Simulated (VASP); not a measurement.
# GeH₂S₂F₂: constrained RPA: how the levels kept from screening move one pair's Coulomb integrals

GeH₂S₂F₂, molecule in box, 7 atoms in the cell. PBE, constrained RPA for the effective Coulomb interaction; PAW potentials F_GW, Ge_d_GW, S_GW, H_GW (PBE set).

Room added around the molecule (Å): 8; Target states: HOMO and LUMO; Empty bands asked for: 422; Cutoff of the response function (eV): 80.

## Input

INCAR.step1:
```
ENCUT = 490
PREC = Accurate
ISMEAR = -1
SIGMA = 0.02
LASPH = True
EDIFF = 1E-7
GGA = PE
ALGO = Normal
NELM = 150
LWAVE = True
LCHARG = False
```

INCAR.step2, as INCAR.step1 but for:
```
- NELM = 150
+ NELM = 40
+ NELMIN = 12
+ NBANDS = 443
+ LOPTICS = True
```

INCAR.step3:
```
ENCUT = 490
PREC = Accurate
ISMEAR = -1
SIGMA = 0.02
LASPH = True
GGA = PE
ALGO = CRPA
NBANDS = 444
ENCUTGW = 80
PRECFOCK = Fast
LOCALIZED_BASIS = BLOCH
LWAVE = False
LCHARG = False
NTARGET_STATES = 21 22
```

INCAR.step4, as INCAR.step3 but for:
```
+ NCRPA_BANDS = 21 22
```

INCAR.step5 to INCAR.step6 change the same tag again: NCRPA_BANDS = 20 21 22 23, 19 20 21 22 23 24.

KPOINTS:
```
k-points
0
Gamma
  1 1 1
```

POSCAR:
```
GeH2S2F2
1.0
   11.6500000000      0.0000000000      0.0000000000
    0.0000000000     10.8300000000      0.0000000000
    0.0000000000      0.0000000000     11.1200000000
F Ge S H
2 1 2 2
Direct
    0.5991330500      0.3693859600      0.6161600700
    0.4244892700      0.3850738700      0.4572841700
    0.5276223200      0.4739473700      0.5270773300
    0.4370815400      0.6148338000      0.6310251800
    0.6566866900      0.5454524400      0.4032194200
    0.3433133100      0.5429409100      0.6403597100
    0.5836995700      0.6306140400      0.3596402900
```

Commands (each step's output is kept before the next begins):
```
cat potpaw_PBE.64/F_GW/POTCAR potpaw_PBE.64/Ge_d_GW/POTCAR potpaw_PBE.64/S_GW/POTCAR potpaw_PBE.64/H_GW/POTCAR > POTCAR
cp INCAR.step1 INCAR
mpirun -np 4 vasp_std > vasp.out
cp INCAR.step2 INCAR
mpirun -np 4 vasp_std > vasp.out
cp INCAR.step3 INCAR
mpirun -np 4 vasp_std > vasp.out
rm WFULL*.tmp
cp INCAR.step4 INCAR
mpirun -np 4 vasp_std > vasp.out
rm WFULL*.tmp
cp INCAR.step5 INCAR
mpirun -np 4 vasp_std > vasp.out
rm WFULL*.tmp
cp INCAR.step6 INCAR
mpirun -np 4 vasp_std > vasp.out
```

## Result

- Smallest screened Coulomb mean in the table (eV): 6.04
- Largest (eV): 6.11

The same integrals with different levels kept from screening:

| Transitions left out of the screening | Number of target states | Screened Coulomb mean (eV) | Screened exchange between states (eV) | Bare exchange between states (eV) |
|---|---|---|---|---|
| nothing | 2 | 6.04 | 0.16 | 0.26 |
| HOMO and LUMO (bands 21 to 22) | 2 | 6.05 | 0.18 | 0.26 |
| HOMO-1 to LUMO+1 (bands 20 to 23) | 2 | 6.05 | 0.18 | 0.26 |
| HOMO-2 to LUMO+2 (bands 19 to 24) | 2 | 6.11 | 0.18 | 0.26 |

Target levels:

| Band | Energy (eV) | Occupation |
|---|---|---|
| 21 | -6.64 | 1.00 |
| 22 | -2.10 | 0.00 |

Limits: another level lies only 0.04 eV from the targets, so small changes of the settings can swap it in.

VASP 6.6.1 took 336 s on 4 cores (Intel Xeon Platinum 8259CL @ 2.50GHz (Skylake/Cascade Lake)), a shared host.
